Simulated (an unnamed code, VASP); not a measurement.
## WO2 (rutile prototype): VASP beside the unnamed code

One calculation is typed for both programs; each brings its own data sets. How far apart do they land? The cell is invented: As first built, before any earlier steps moved the atoms or strained the cell (in the runner's words): rutile prototype, lattice typed by the model. It may not be a known or stable phase. The cell is taken from a series of runs on this material, whose earlier steps may have relaxed, scaled, displaced or heated it; both programs get it as it stands.

Main program and level: unnamed code; plane waves, with VASP 6.6.1 beside it; PBEsol.

## 1. Starting point

It takes space group P4_2/mnm (No. 136, tetragonal). The conventional cell has a = 4.860 Å, b = 4.860 Å, c = 2.770 Å, α = 90.00°, β = 90.00°, γ = 90.00°. W has 6 O at 1.99 to 2.00 Å nearest. O has 3 W at 1.99 to 2.00 Å nearest. As first built, before any earlier steps moved the atoms or strained the cell (in the runner's words): rutile prototype, lattice typed by the model. Farther neighbours and most contacts between anions are not listed.

## 2. The unnamed code: relaxation of cell and atoms, PBEsol

The unnamed code runs on its default PAW (the set named soft_2) files.

The relaxed volume is the usual yardstick between codes: in a stiff, nearly cubic crystal its relative difference is about their pressure difference at one cell divided by the bulk modulus.

input.yaml

```yaml
crystal:
  lattice:
    - [4.86, 0.0, 0.0]
    - [0.0, 4.86, 0.0]
    - [0.0, 0.0, 2.77]
  atoms:
    - { symbol: W, position: [0.0, 0.0, 0.0], spin: 1.0 }
    - { symbol: W, position: [0.5, 0.5, 0.5], spin: 1.0 }
    - { symbol: O, position: [0.29, 0.29, 0.0] }
    - { symbol: O, position: [0.71, 0.71, 0.0] }
    - { symbol: O, position: [0.21, 0.79, 0.5] }
    - { symbol: O, position: [0.79, 0.21, 0.5] }
magnetization:
  spin_polarized: true
kpoints:
  mp_grid: { grid: [5, 5, 8] }
hamiltonian:
  xc: pbesol
scf:
  occupations: { method: fermi_dirac, width: 0.05 }
output: {}
relax:
  cell: {}
  max_steps: 40
```

On the command line:

```sh
> dft run input.yaml --threads 8 --pin off --max-ram 14336MiB --backend cpu --events-out ev --progress --plain --runs-dir out
```

Numbers of over 12 decimals in the logs are rounded to 6 here.

The log of the run:

```text
Engine: dft, aarch64-unknown-linux-gnu
Pseudopotentials: kind: paw
Pseudopotential: W, paw, valence charge 14, recommended cutoff 420 eV (normal), W.paw
Pseudopotential: O, paw, valence charge 6, recommended cutoff 420 eV (normal), O.paw
Functional definition: PBEsol
  exchange = pbesol_x
  correlation = pbesol_c
Crystal: 6 atoms, lattice volume = 65.426 Å³
Basis set: ecut = 420 eV, 1293 PW (Γ), exchange–correlation on 72×72×40 points (8 copies of the dense FFT grid, shifted against one another)
Bands: 33, of which v1, the nominal top of the filled ones, is band 26 counted from 1 (25 counted from 0)
Symmetry: 16 space group operations
Space group: P42/mnm (ITA 136), of the structure as read, at distance tolerance 4.0e-5 Å
Magnetic group: BNS 136.495 (UNI 1155), of the structure as read, at distance tolerance 4.0e-5 Å
k-points: 30 of 200
Non-local potential: W, projectors of the file, l = 0: 3, l = 1: 2, l = 2: 2, l = 3: 1
Non-local potential: O, projectors of the file, l = 0: 2, l = 1: 2, l = 2: 1
PAW form: soft (Blöchl's): semilocal exchange-correlation on the pseudo side does not see the compensation charge
PAW frozen core: W, regenerated for the run's functional, and the local potential with it (the file was generated under x = pbe(κ = 0.804, μ = 0.219515), c = pbe(β = 0.066725))
PAW frozen core: O, regenerated for the run's functional, and the local potential with it (the file was generated under x = pbe(κ = 0.804, μ = 0.219515), c = pbe(β = 0.066725))
PAW one-centre angular grid: W, 590 points (default); XC on 64 Gauss nodes
PAW one-centre angular grid: O, 110 points (default); XC on 64 Gauss nodes
Initial density: superposition of atomic densities (chi_scale 0.1, normalization cell, long waves kept (reshape's long-wave potential 0.00 eV rms))
Starting moments: Σ|m| = 2 μB on 2 of 6 sites
Initial wavefunctions: pseudopotential atomic-orbital guess
Functional: x = pbesol(κ = 0.804, μ = 0.123457), c = pbesol(β = 0.046)
SCF iter   1: F=—  HF=-22759.201324 eV  |F-HF|=—  |Δ(HF+E_count)|=         —  Δρ=5.48e-2 (↑5.48e-2 ↓5.14e-2)  dr2=7.09e0  dr2_m=7.58e-2  M=1.093 μB ∫|m|=1.162 μB  β_m=0.30  ethr=3.10e-3  ⟨swp⟩=6.0  Hψ=8349  notcnv=0
Mixer restart at iter 1: flushing history
preconditioner: auto → Kerker (q_TF=auto, 2.626 Å⁻¹)  [metal: Δε(μ)=0.036 eV  Ē_g=12.831 eV  σ=0.050 eV  W_gap=0.18  n_scr=22 (ndim 8)  ℏωp=27.5 eV  f_vac=0.000  D(μ)=2.57/eV (n_scr^D=22)]
spin=Collinear: Kerker preconditioning applied to the charge; magnetization (m = ρ↑ − ρ↓) channel mixes plain (no charge-response kernel on spin).
SCF iter   2: F=—  HF=-22757.914774 eV  |F-HF|=—  |Δ(HF+E_count)|=    1.29e0  Δρ=3.16e-2 (↑3.16e-2 ↓2.81e-2)  dr2=2.00e0  dr2_m=5.37e-2  M=0.930 μB ∫|m|=1.010 μB  β_m=0.45  ethr=3.10e-3  ⟨swp⟩=2.1  Hψ=3450  notcnv=0  defer=44
SCF iter   3: F=—  HF=-22757.518654 eV  |F-HF|=—  |Δ(HF+E_count)|=   3.96e-1  Δρ=1.33e-2 (↑1.31e-2 ↓1.33e-2)  dr2=1.71e-1  dr2_m=1.81e-2  M=0.711 μB ∫|m|=0.765 μB  β_m=0.73  ethr=3.10e-3  ⟨swp⟩=2.2  Hψ=3373  notcnv=0  defer=40
SCF iter   4: F=—  HF=-22757.674882 eV  |F-HF|=—  |Δ(HF+E_count)|=         —  Δρ=6.66e-3 (↑4.71e-3 ↓6.66e-3)  dr2=1.99e-2  dr2_m=1.78e-2  M=0.269 μB ∫|m|=0.283 μB  β_m=0.73  ethr=3.29e-4  ⟨swp⟩=2.8  Hψ=3641  notcnv=0  defer=42
Mixer restart at iter 4: flushing history
SCF iter   5: F=—  HF=-22757.673738 eV  |F-HF|=—  |Δ(HF+E_count)|=   1.14e-3  Δρ=3.56e-3 (↑2.75e-3 ↓3.56e-3)  dr2=7.78e-3  dr2_m=5.23e-3  M=0.172 μB ∫|m|=0.179 μB  β_m=0.86  ethr=3.82e-5  ⟨swp⟩=1.6  Hψ=2468  notcnv=0  defer=42
SCF iter   6: F=—  HF=-22757.675572 eV  |F-HF|=—  |Δ(HF+E_count)|=   1.83e-3  Δρ=7.89e-4 (↑7.61e-4 ↓7.89e-4)  dr2=9.25e-4  dr2_m=1.19e-4  M=0.035 μB ∫|m|=0.036 μB  β_m=0.84  ethr=1.50e-5  ⟨swp⟩=2.1  Hψ=3539  notcnv=0  defer=43
SCF iter   7: F=—  HF=-22757.675817 eV  |F-HF|=—  |Δ(HF+E_count)|=   2.45e-4  Δρ=3.42e-4 (↑2.49e-4 ↓3.42e-4)  dr2=1.89e-4  dr2_m=2.24e-5  M=0.012 μB ∫|m|=0.013 μB  β_m=0.92  ethr=1.78e-6  ⟨swp⟩=2.1  Hψ=2967  notcnv=0  defer=43
SCF iter   8: F=—  HF=-22757.675938 eV  |F-HF|=—  |Δ(HF+E_count)|=   1.21e-4  Δρ=1.01e-4 (↑1.01e-4 ↓5.56e-5)  dr2=9.47e-6  dr2_m=1.80e-6  M=-0.003 μB ∫|m|=0.003 μB  β_m=0.96  ethr=3.63e-7  ⟨swp⟩=2.0  Hψ=3219  notcnv=0  defer=43
SCF iter   9: F=—  HF=-22757.675961 eV  |F-HF|=—  |Δ(HF+E_count)|=   2.26e-5  Δρ=2.70e-5 (↑2.70e-5 ↓2.07e-5)  dr2=8.15e-7  dr2_m=2.28e-7  M=-0.001 μB ∫|m|=0.001 μB  β_m=0.98  ethr=1.82e-8  ⟨swp⟩=2.0  Hψ=2853  notcnv=0  defer=43
SCF iter  10: F=—  HF=-22757.675961 eV  |F-HF|=—  |Δ(HF+E_count)|=   5.72e-7  Δρ=9.15e-6 (↑9.15e-6 ↓7.23e-6)  dr2=2.76e-8  dr2_m=3.45e-8  M=-0.001 μB ∫|m|=0.001 μB  β_m=0.99  ethr=1.57e-9  ⟨swp⟩=2.0  Hψ=3059  notcnv=0  defer=43
[...]
SCF 6 converged in 7 iterations: F = -22757.938000 eV  dr2 = 5.17e-13
relax step   6: F+E_penalty+E_count = -22757.93800037 eV  Δ(F+E_penalty+E_count) = -3.922e-3 eV  max|allowed force component| = 4.946e-4 eV/Å  Δτ_max = 0.0000 Å  P = +0.104 GPa  Ω = 65.654 Å³  stress off target by 2.48e-1 GPa  SCF on the basis re-selected at this cell (its energy is not comparable with the rows above)  (7 SCF iters)
[...]
relax step   7: F+E_penalty+E_count = -22757.93799803 eV  Δ(F+E_penalty+E_count) = +2.342e-6 eV  max|allowed force component| = 5.030e-4 eV/Å  Δτ_max = 0.0003 Å  P = +0.004 GPa  Ω = 65.671 Å³  energy of the carried Pulay correction = -6.989e-5 eV  (5 SCF iters, dr2 threshold 1.54e-7 eV, accepted)
[...]
relax step   8: F+E_penalty+E_count = -22757.93813932 eV  Δ(F+E_penalty+E_count) = -1.413e-4 eV  max|allowed force component| = 4.996e-4 eV/Å  Δτ_max = 0.0000 Å  P = +0.005 GPa  Ω = 65.671 Å³  stress off target by 4.73e-3 GPa  SCF on the basis re-selected at this cell (its energy is not comparable with the rows above)  (5 SCF iters)
basis re-selected at this cell: Δ(F+E_penalty+E_count) = -1.413e-4 eV, ΔP = +0.001 GPa vs the last step (what re-selecting the basis moved, of the pressure what is left beyond the Pulay correction that the steps carried, after the strain that the cell walked since its last selection, with what the two solves' SCF thresholds leave and, on support functions, any second-order correction that the steps lacked; it is no m [...]
SCF converged after 5 iterations
Magnetization: 0.0000 μB (26.0000 up, 26.0000 down)
Absolute magnetization: 0.0000 μB (∫|ρ↑−ρ↓|, with the PAW one-centre terms)
Spin contamination: 0.0000 ħ² per cell (⟨S²⟩ above its minimum at these occupations)
Per-site moments (μB) at R_I (Å): [(5.416605911363018e-9, 0.809786), (5.416605945001025e-9, 0.809786), (1.0025680182308055e-8, 0.809786), (1.0025680248328228e-8, 0.809786), (1.002568021470284e-8, 0.809786), (1.0025680308189396e-8, 0.809786)]
Free energy (F): -22757.938139 eV
Harris-Foulkes:  -22757.938139 eV  (|F-HF|=1.82e-11)
Internal energy: -22757.917972 eV  (E = F + TS)
E sigma→0 (E₀):  -22757.928056 eV
Entropy (-TS):   -0.020167 eV (-3.361 meV/atom)
Fermi energy:    14.409573 eV
--- Per-component energies (eV) ---
  E_band       = -337.278220
  E_kinetic    = 1602.064674
  E_local      = -3106.280787  (includes V_loc(G=0)·N_el)
  E_nonlocal   = 198.486831
  E_hartree    = 1107.056552
  E_xc         = -819.607703
  E_vxc        = -848.319235  (∫ρ·V_xc dr)
  E_paw        = -17481.834854  (= ΣΔE_a)
  E_vpaw       = -397.352714  (= ΣTr[D̂ρ^β])
  E_aug_tail   = 0.009757  (compensation charges beyond the density's cutoff)
  E_ewald      = -4258.397179
  E_core_change = 0.584736  (= ΣΔE_core)
  E_smearing   = -0.020167  (= −TS)
  E_closure    = -0.000000  (closes the sum)
  Σ components = -22757.938139   (vs F -22757.938139, Δ=0.00e0)
--- Forces (eV/Å), atoms counted from 1 ---
  atom   1  W     -0.00000000     0.00000000     0.00000000
  atom   2  W      0.00000000     0.00000000     0.00000000
  atom   3  O     -0.00049961    -0.00049961     0.00000000
  atom   4  O      0.00049961     0.00049961     0.00000000
  atom   5  O      0.00049961    -0.00049961     0.00000000
  atom   6  O     -0.00049961     0.00049961     0.00000000
  max |Σ_I F_I| component: 0.00e0 eV/Å
--- Stress (GPa, compression-positive) ---
        0.004706       0.000000       0.000000
        0.000000       0.004706       0.000000
        0.000000       0.000000       0.004730
  P = ⅓ Tr σ = 0.0047 GPa (0.047 kbar)
--- Relaxed structure (6 steps of the walk, 6 accepted, 2 SCFs on fresh bases) ---
  F+E_penalty+E_count = -22757.93813932 eV   max|allowed force component| = 4.996e-4 eV/Å   (the final SCF, on the basis selected at the relaxed cell)
  cell:  # Å, volume = 65.6712 Å³
    - [4.951201, 0, 0.0]
    - [0, 4.951201, 0.0]
    - [0.0, 0.0, 2.678882]
  atoms:
    - { symbol: W, position: [-1.635970356288138e-19, -2.3795932455100235e-19, 0.0] }
    - { symbol: W, position: [0.5, 0.5, 0.5] }
    - { symbol: O, position: [0.280363, 0.280363, 0.0] }
    - { symbol: O, position: [0.719637, 0.719637, 0.0] }
    - { symbol: O, position: [0.219637, 0.780363, 0.5] }
    - { symbol: O, position: [0.780363, 0.219637, 0.5] }
```

The job ended after 15 s (8 threads of Arm Neoverse N1, shared host; peak memory 0.5 GiB).

The column dr2 measures how far the density is from self-consistency, as an energy; F and HF (Harris–Foulkes) agree once it is small.

(Continued in part 2 of 2.)

[Lines on the potential files, build, host, timing and source positions are cut from VASP's logs without a mark.]

[Logs are printed without paths, hosts, clocks, repeated set-up lines and the standing remarks that a program may print on its own settings, such as how far it seeks lower states.]

[Hosts, paths, dates, database ids (printed as entryN), source tags and the programs' standing remarks are cut or masked in the printed files.]

[VASP runs that did not converge can be left out without a line of their own.]
